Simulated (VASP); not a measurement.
# BIr (Pm-3m) in VASP: a series of runs

The runs below take BIr through single point, with PBEsol.

Program: VASP 6.6.1. These are calculated values, not measurements. Logs are shortened: lines on timing, memory, paths and dates and some standing lists are left out, and cuts for length are marked.

## 1. The cell of the first run

It takes space group Pm-3m (No. 221, cubic). Conventional cell: a = 2.652 Å, b = 2.652 Å, c = 2.652 Å, α = 90.00°, β = 90.00°, γ = 90.00°. Within 3.0 Å of B (site symmetry m-3m) lie 8 Ir at 2.30 Å and 6 B at 2.65 Å. Within 3.0 Å of Ir (site symmetry m-3m) lie 8 B at 2.30 Å and 6 Ir at 2.65 Å.

## 2. Single point, PBEsol

Input file INCAR:

```
PREC = Accurate
ENCUT = 500
EDIFF = 1E-6
ISMEAR = -1
SIGMA = 0.05
LREAL = F
LASPH = T
NELM = 120
ALGO = Normal
ISIF = 2
LWAVE = F
LCHARG = F
GGA = PS
NBANDS = 13
GGA_COMPAT = F
```

Input file KPOINTS:

```
regular mesh
0
Gamma
  10 10 10
```

Input file POSCAR:

```
BIr
1.0
    2.6519569195      0.0000000000      0.0000000000
    0.0000000000      2.6519569195      0.0000000000
    0.0000000000      0.0000000000      2.6519569195
B Ir
1 1
Direct
    0.5000000000      0.5000000000      0.5000000000
    0.0000000000      0.0000000000      0.0000000000
```

Potentials or basis: VASP PAW PBE potentials, release 64 (B, Ir).

Launch:

```
> cat potpaw_PBE.64/B/POTCAR potpaw_PBE.64/Ir/POTCAR > POTCAR
> mpirun -np 1 vasp_std > vasp.out
```

OUTCAR:

```text
PREC = Accurate
   ENCUT = 500
   EDIFF = 1E-6
   ISMEAR = -1
   LREAL = F
   LASPH = T
   NELM = 120
   ISIF = 2
   GGA = PS

 ion  position               nearest neighbor table
   1  0.500  0.500  0.500-   2 2.30   2 2.30   2 2.30   2 2.30   2 2.30   2 2.30   2 2.30   2 2.30

   2  0.000  0.000  0.000-   1 2.30   1 2.30   1 2.30   1 2.30   1 2.30   1 2.30   1 2.30   1 2.30

  LATTYP: Found a simple cubic cell.
 ALAT       =     2.6519569195

  Lattice vectors:

 A1 = (   2.6519569195,   0.0000000000,   0.0000000000)
 A2 = (   0.0000000000,   2.6519569195,   0.0000000000)
 A3 = (   0.0000000000,   0.0000000000,   2.6519569195)

Analysis of symmetry for initial positions (statically):
=====================================================================
 Subroutine PRICEL returns:
 Original cell was already a primitive cell.

 Routine SETGRP: Setting up the symmetry group for a
 simple cubic supercell.

 Subroutine GETGRP returns: Found 48 space group operations
 (whereof 48 operations were pure point group operations)
 out of a pool of 48 trial point group operations.

The static configuration has the point symmetry O_h .

Analysis of symmetry for dynamics (positions and initial velocities):
=====================================================================
 Subroutine PRICEL returns:
 Original cell was already a primitive cell.

 Routine SETGRP: Setting up the symmetry group for a
 simple cubic supercell.

 Subroutine GETGRP returns: Found 48 space group operations
 (whereof 48 operations were pure point group operations)
 out of a pool of 48 trial point group operations.

The dynamic configuration has the point symmetry O_h .

 Subroutine INISYM returns: Found 48 space group operations
 (whereof 48 operations are pure point group operations),
 and found     1 'primitive' translations

----------------------------------------------------------------------------------------

                                     Primitive cell

  volume of cell :      18.6509

  direct lattice vectors                    reciprocal lattice vectors
     2.651956919  0.000000000  0.000000000     0.377080032  0.000000000  0.000000000
     0.000000000  2.651956919  0.000000000     0.000000000  0.377080032  0.000000000
     0.000000000  0.000000000  2.651956919     0.000000000  0.000000000  0.377080032

  length of vectors
     2.651956919  2.651956919  2.651956919     0.377080032  0.377080032  0.377080032

  position of ions in fractional coordinates (direct lattice)
     0.500000000  0.500000000  0.500000000
     0.000000000  0.000000000  0.000000000

  ion indices of the primitive-cell ions
   primitive index   ion index
                 1           1
                 2           2

----------------------------------------------------------------------------------------

 KPOINTS: regular mesh

Automatic generation of k-mesh.
 Grid dimensions read from file:
 generate k-points for:   10   10   10

 Generating k-lattice:

  Cartesian coordinates                     Fractional coordinates (reciprocal lattice)
     0.037708003  0.000000000  0.000000000     0.100000000  0.000000000  0.000000000
     0.000000000  0.037708003  0.000000000     0.000000000  0.100000000  0.000000000
     0.000000000  0.000000000  0.037708003     0.000000000  0.000000000  0.100000000

  Length of vectors
     0.037708003  0.037708003  0.037708003

  Shift w.r.t. Gamma in fractional coordinates (k-lattice)
     0.000000000  0.000000000  0.000000000

 Subroutine IBZKPT returns following result:
 ===========================================

 Found     56 irreducible k-points:

 Following reciprocal coordinates:
            Coordinates               Weight
  0.000000  0.000000  0.000000      1.000000
  0.100000  0.000000  0.000000      6.000000
  0.200000  0.000000  0.000000      6.000000
  0.300000  0.000000  0.000000      6.000000
  0.400000  0.000000  0.000000      6.000000
  0.500000  0.000000  0.000000      3.000000
[... 16 lines left out ...]
  0.200000  0.100000  0.100000     24.000000
  0.300000  0.100000  0.100000     24.000000
 [... further k-points ...]
   k-points           NKPTS =     56   k-points in BZ     NKDIM =     56   number of bands    NBANDS=     13
   number of dos      NEDOS =    301   number of ions     NIONS =      2
   total plane-waves  NPLWV =   8000
   dimension x,y,z NGX =    20 NGY =   20 NGZ =   20
   dimension x,y,z NGXF=    40 NGYF=   40 NGZF=   40
   ions per type =               1   1
   NGX,Y,Z   is equivalent  to a cutoff of  12.54, 12.54, 12.54 a.u.
   NGXF,Y,Z  is equivalent  to a cutoff of  25.08, 25.08, 25.08 a.u.
 SYSTEM =  unknown system
   PREC   = accura    normal or accurate (medium, high low for compatibility)
   ISTART =      0    job   : 0-new  1-cont  2-samecut
   ICHARG =      2    charge: 1-file 2-atom 10-const
   ISPIN  =      1    spin polarized calculation?
   LNONCOLLINEAR =      F non collinear calculations
   LSORBIT =      F    spin-orbit coupling
   LASPH  =      T    aspherical Exc in radial PAW
   ENCUT  =  500.0 eV  36.75 Ry    6.06 a.u.   4.84  4.84  4.84*2*pi/ulx,y,z
   NELM   =    120;   NELMIN=  2; NELMDL= -5     # of ELM steps
   EDIFF  = 0.1E-05   stopping-criterion for ELM
   LREAL  =      F    real-space projection
   EDIFFG = 0.1E-04   stopping-criterion for IOM
   NSW    =      0    number of steps for IOM
   IBRION =     -1    ionic relax: 0-MD 1-quasi-New 2-CG
   NFREE  =      0    steps in history (QN), initial steepest desc. (CG)
   ISIF   =      2    stress and relaxation
   ISYM   =      2    0-nonsym 1-usesym 2-fastsym
   POTIM  = 0.5000    time-step for ionic-motion
   TEBEG  =    0.0;   TEEND  =   0.0 temperature during run
   PSTRESS=    0.0 pullay stress
   NELECT =      12.0000    total number of electrons
   NUPDOWN=      -1.0000    fix difference up-down
   EMIN   =  10.00;   EMAX   =-10.00  energy-range for DOS
   EFERMI =   0.00;   METHOD = LEGACY
   ISMEAR =    -1;   SIGMA  =   0.05  broadening in eV -4-tet -1-fermi 0-gaus
   EFERMI_NEDOS =   21; number of points for ismear=-14 and -15
   IALGO  =     38    algorithm
   IMIX   =      4    mixing-type and parameters
     AMIX     =   0.40;   BMIX     =  1.00
     AMIX_MAG =   1.60;   BMIX_MAG =  1.00
  volume/ion in A,a.u.               =       9.33        62.93
  Fermi-wavevector in a.u.,A,eV,Ry     =   1.413304  2.670756 27.176643  1.997427
  Thomas-Fermi vector in A             =   2.534963
   LORBIT       =      0    0 simple, 1 ext, 2 COOP (PROOUT), +10 PAW based schemes
   GGA     = PS    functional components
   LHFCALC =     F    Hartree Fock is set to
   AEXX    =    0.0000 exact exchange contribution
   IVDW    =     0    specifies the selected vdW correction
   LEPSILON=     F    determine dielectric tensor
   LRPA    =     F    only Hartree local field effects (RPA)
 non-spin polarized calculation
  energy-cutoff  :      500.00
  volume of cell :       18.65
 maximum number of plane-waves:       484
 NGX is ok and might be reduce to    20
   NGX =  9   NGY =  9   NGZ =  9

 number of electron      12.0000003 magnetization

 Free energy of the ion-electron system (eV)
  ---------------------------------------------------
  ext. energy  EPLUGINS =         0.00000000
  ---------------------------------------------------
  free energy    TOTEN  =       -16.54180510 eV

  energy without entropy =      -16.53883180  energy(sigma->0) =      -16.54031845

 E-fermi :  12.0892     XC(G=0): -14.1805

 val. band max:       12.0798157896   @ k =   0.3000   0.0000   0.0000
 cond. band min:      12.0920010651   @ k =   0.4000   0.4000   0.3000
 fundamental gap:      0.0121852755
 Fermi energy:        12.0891868540

 k-point     1 :       0.0000    0.0000    0.0000
  band No.  band energies     occupation
      1      -3.3738      2.00000
      2       4.1817      2.00000
      3       4.1817      2.00000
      4      10.7751      2.00000
      5      10.7751      2.00000
      6      10.7751      2.00000
      7      13.4853      0.00000
      8      13.4853      0.00000
      9      13.4853      0.00000
     10      23.6125      0.00000
     11      28.2558      0.00000
     12      28.2558      0.00000
     13      35.2521      0.00000

 k-point     2 :       0.1000    0.0000    0.0000
  band No.  band energies     occupation
      1      -3.1206      2.00000
      2       4.2607      2.00000
      3       4.3143      2.00000
      4       9.9880      2.00000
      5       9.9880      2.00000
      6      10.8089      2.00000
      7      13.0133      0.00000
      8      14.3908      0.00000
      9      14.3908      0.00000
     10      23.8770      0.00000
     11      27.1322      0.00000
     12      28.8229      0.00000
     13      34.9327      0.00000

 k-point     3 :       0.2000    0.0000    0.0000
  band No.  band energies     occupation
      1      -2.4028      2.00000
      2       4.4755      2.00000
      3       4.5118      2.00000
      4       8.7444      2.00000
      5       8.7444      2.00000
      6      10.8985      2.00000
      7      12.2009      0.19349
      8      16.0037      0.00000
      9      16.0037      0.00000
     10      24.2342      0.00000
     11      25.0784      0.00000
     12      30.1412      0.00000
     13      32.4825      0.00000
[... 305 lines left out ...]
 k-point    23 :       0.2000    0.1000    0.1000
  band No.  band energies     occupation
      1      -1.9260      2.00000
      2       4.7283      2.00000
      3       4.7424      2.00000
      4       8.0467      2.00000
      5       8.4103      2.00000
      6       9.8799      2.00000
      7      13.3680      0.00000
      8      15.9022      0.00000
      9      16.0549      0.00000
     10      24.2669      0.00000
     11      26.0875      0.00000
     12      29.4966      0.00000
     13      31.7493      0.00000

 k-point    24 :       0.3000    0.1000    0.1000
  band No.  band energies     occupation
      1      -0.8877      2.00000
      2       4.3306      2.00000
      3       5.0272      2.00000
      4       7.2932      2.00000
      5       7.7024      2.00000
      6      10.1470      2.00000
      7      12.7801      0.00000
      8      17.0919      0.00000
      9      17.5280      0.00000
     10      23.7193      0.00000
     11      24.5622      0.00000
     12      29.1671      0.00000
     13      29.8244      0.00000

 [... further k-points ...]

------------------------ aborting loop because EDIFF is reached ----------------------------------------

  FORCE on cell =-STRESS in cart. coord.  units (eV):
  Direction    XX          YY          ZZ          XY          YZ          ZX
  --------------------------------------------------------------------------------------
  -------------------------------------------------------------------------------------
  Total        3.7482707      3.7482707      3.7482707      0.0000000     -0.0000000      0.0000000
  in kB      321.9898156    321.9898156    321.9898156      0.0000000     -0.0000000      0.0000000
  external PRESSURE =     321.9898156 kB  Pullay stress =       0.0000000 kB

 VOLUME and BASIS-vectors are now :
 -----------------------------------------------------------------------------
  energy-cutoff  :      500.00
  volume of cell :       18.65
      direct lattice vectors                 reciprocal lattice vectors
     2.651956919  0.000000000  0.000000000     0.377080032  0.000000000  0.000000000
     0.000000000  2.651956919  0.000000000     0.000000000  0.377080032  0.000000000
     0.000000000  0.000000000  2.651956919     0.000000000  0.000000000  0.377080032

 POSITION                                       TOTAL-FORCE (eV/Angst)
 -----------------------------------------------------------------------------------
      1.32598      1.32598      1.32598         0.000000      0.000000      0.000000
      0.00000      0.00000      0.00000         0.000000      0.000000      0.000000
 -----------------------------------------------------------------------------------
    total drift:                                0.000000      0.000000      0.000000

  FREE ENERGIE OF THE ION-ELECTRON SYSTEM (eV)
  ---------------------------------------------------
  free  energy   TOTEN  =       -16.5418050985 eV

  energy  without entropy=      -16.5388317959  energy(sigma->0) =      -16.54031845
```

Run time: 6.3 s. Hardware: 1 thread of Intel Xeon Platinum 8559C (Emerald Rapids), shared host; peak memory 0.13 GiB.

Results:

```
Free energy            : -16.5418 eV
Pressure               : 32.2 GPa
Band gap on the k mesh : zero (bands 6 and 7 overlap by 1.08 eV)
```

Caveat: the cell stands under pressure; the PAW data sets were made with another functional, which shifts forces and pressure a little; spin-orbit coupling is left out, which moves the levels of the heavy elements.

## 3. Single point, PBEsol

This run uses another cell than the first one, of 9.87 Å³/atom.

Input file INCAR:

```
PREC = Accurate ; ENCUT = 500
EDIFF = 1E-6 ; ISMEAR = -1
SIGMA = 0.05 ; LREAL = F
LASPH = T ; NELM = 120
ALGO = Normal ; ISIF = 2
LWAVE = F ; LCHARG = F
GGA = PS ; NBANDS = 13
GGA_COMPAT = F
```

Input file KPOINTS:

```
Automatic mesh
0
Gamma
  10 10 10
```

Input file POSCAR:

```
BIr
1.0
    2.7022111417      0.0000000000      0.0000000000
    0.0000000000      2.7022111417      0.0000000000
    0.0000000000      0.0000000000      2.7022111417
B Ir
1 1
Direct
    0.5000000000      0.5000000000      0.5000000000
    0.0000000000      0.0000000000      0.0000000000
```

Potentials or basis: VASP PAW PBE potentials, release 64 (B, Ir).

Launch:

```
> cat potpaw_PBE.64/B/POTCAR potpaw_PBE.64/Ir/POTCAR > POTCAR
> mpirun -np 1 vasp_std > vasp.out
```

Wall time 6.8 s (1 thread of Intel Xeon Platinum 8559C (Emerald Rapids), shared host); peak memory 0.13 GiB.

It converged, with:

```
Free energy            : -16.6686 eV
Pressure               : 6.5 GPa
Band gap on the k mesh : zero (bands 6 and 7 overlap by 0.98 eV)
```

Levels at points of the mesh, in eV from the Fermi level:
```csv
k point,band 2,band 3,band 4,band 5,band 6,band 7,band 8,band 9,band 10,band 11
"(0.00, 0.00, 0.00)",-7.28,-7.28,-1.23,-1.23,-1.23,1.51,1.51,1.51,10.68,15.82
"(0.50, 0.00, 0.00)",-9.33,-6.44,-4.87,-4.87,-0.90,1.15,7.39,7.39,9.65,12.46
"(0.50, 0.50, 0.00)",-6.51,-4.77,-4.77,-3.29,-3.29,0.78,3.72,4.26,5.88,14.36
"(0.50, 0.50, 0.50)",-9.15,-9.15,-2.97,0.94,0.94,5.26,5.26,5.26,7.06,7.06
```

Caveat: the cell stands under pressure; the PAW data sets were made with another functional, which shifts forces and pressure a little; spin-orbit coupling is left out, which moves the levels of the heavy elements.

## 4. Single point, PBEsol

This run uses another cell than the first one, of 9.74 Å³/atom.

Input file INCAR:

```
SYSTEM = BIr
  ALGO = Normal
  EDIFF = 1E-6
  ENCUT = 500
  GGA = PS
  GGA_COMPAT = .False.
  ISIF = 2
  ISMEAR = -1
  LASPH = .True.
  LCHARG = .False.
  LREAL = .False.
  LWAVE = .False.
  NBANDS = 13
  NELM = 120
  PREC = Accurate
  SIGMA = 0.05
```

Input file KPOINTS:

```
k-points
0
Gamma
  10 10 10
  0 0 0
```

Input file POSCAR:

```
BIr
1.0
    2.6910486024      0.0000000000      0.0000000000
    0.0000000000      2.6910486024      0.0000000000
    0.0000000000      0.0000000000      2.6910486024
B Ir
1 1
Direct
    0.5000000000      0.5000000000      0.5000000000
    0.0000000000      0.0000000000      0.0000000000
```

Launch:

```
> cat potpaw_PBE.64/B/POTCAR potpaw_PBE.64/Ir/POTCAR > POTCAR
> mpirun -np 1 vasp_std > vasp.out
```

It took 7 s on 1 thread of Intel Xeon Platinum 8559C (Emerald Rapids), shared host; peak memory 0.13 GiB.

Results (log left out):

```yaml
Free_energy: -16.6547 eV
Pressure: 11.6 GPa
Band_gap_on_the_k_mesh: zero (bands 6 and 7 overlap by 0.99 eV)
```

Levels at points of the mesh, in eV from the Fermi level:
| k point | band 4 | band 5 | band 6 | band 7 | band 8 | band 9 |
| --- | --- | --- | --- | --- | --- | --- |
| (0.00, 0.00, 0.00) | -1.25 | -1.25 | -1.25 | 1.49 | 1.49 | 1.49 |
| (0.50, 0.00, 0.00) | -4.96 | -4.96 | -0.91 | 1.18 | 7.46 | 7.46 |
| (0.50, 0.50, 0.00) | -4.85 | -3.35 | -3.35 | 0.80 | 3.71 | 4.36 |
| (0.50, 0.50, 0.50) | -2.99 | 0.97 | 0.97 | 5.30 | 5.30 | 5.30 |

Caveat: the cell stands under pressure; the PAW data sets were made with another functional, which shifts forces and pressure a little; spin-orbit coupling is left out, which moves the levels of the heavy elements.

## 5. Single point, PBEsol

This run uses another cell than the first one, of 9.52 Å³/atom.

Input file INCAR:

```
PREC     = Accurate       # precision mode
ENCUT    = 500            # plane-wave cutoff, eV
EDIFF    = 1E-6           # SCF threshold, eV
ISMEAR   = -1             # smearing method
SIGMA    = 0.05           # smearing width, eV
LREAL    = F              # projectors in reciprocal space
LASPH    = T              # aspherical terms in the spheres
NELM     = 120            # most SCF steps
ALGO     = Normal         # electronic algorithm
ISIF     = 2              # what is computed and relaxed
LWAVE    = F              # write WAVECAR
LCHARG   = T              # write CHGCAR
GGA      = PS             # functional
LELF     = T              # ELF
LVHAR    = T            
NBANDS   = 13             # bands
GGA_COMPAT= F
```

Input file KPOINTS:

```
Automatic mesh
0
Gamma
  10 10 10
```

Input file POSCAR:

```
BIr
1.0
    2.6704971041      0.0000000000      0.0000000000
    0.0000000000      2.6704971041      0.0000000000
    0.0000000000      0.0000000000      2.6704971041
B Ir
1 1
Direct
    0.5000000000      0.5000000000      0.5000000000
    0.0000000000      0.0000000000      0.0000000000
```

Launch:

```
> cat potpaw_PBE.64/B/POTCAR potpaw_PBE.64/Ir/POTCAR > POTCAR
> mpirun -np 1 vasp_std > vasp.out
```

Run time: 7.1 s. Hardware: 1 thread of Intel Xeon Platinum 8559C (Emerald Rapids), shared host; peak memory 0.13 GiB.

The run converged. Its results:

* Free energy: -16.6083 eV
* Pressure: 21.9 GPa
* Band gap on the k mesh: zero (bands 6 and 7 overlap by 1.03 eV)

Levels at points of the mesh, in eV from the Fermi level:
```
           k point  band 4  band 5  band 6  band 7  band 8  band 9
(0.00, 0.00, 0.00)   -1.28   -1.28   -1.28    1.44    1.44    1.44
(0.50, 0.00, 0.00)   -5.13   -5.13   -0.93    1.22    7.59    7.59
(0.50, 0.50, 0.00)   -4.99   -3.47   -3.47    0.84    3.68    4.55
(0.50, 0.50, 0.50)   -3.01    1.02    1.02    5.36    5.36    5.36
```

Caveat: the cell stands under pressure; the PAW data sets were made with another functional, which shifts forces and pressure a little; spin-orbit coupling is left out, which moves the levels of the heavy elements.

## 6. The runs side by side

| cell | gap on the mesh (eV) | pressure (GPa) |
| --- | --- | --- |
| a = 2.652 Å, 2 atoms | none | 32.2 |
| a = 2.702 Å, 2 atoms | none | 6.5 |
| a = 2.691 Å, 2 atoms | none | 11.6 |
| a = 2.670 Å, 2 atoms | none | 21.9 |

Alike in all rows: task single point; level PBEsol; potentials or basis VASP PAW PBE potentials, release 64 (B, Ir); no spin polarisation; k mesh 10 × 10 × 10; cutoff (eV) 500; smearing fermi-dirac 0.05 eV.

Caveats: the cell stands under pressure; the PAW data sets were made with another functional, which shifts forces and pressure a little; spin-orbit coupling is left out, which moves the levels of the heavy elements.

Total energies depend on the potentials used, so only differences within one code and one set of settings carry meaning.
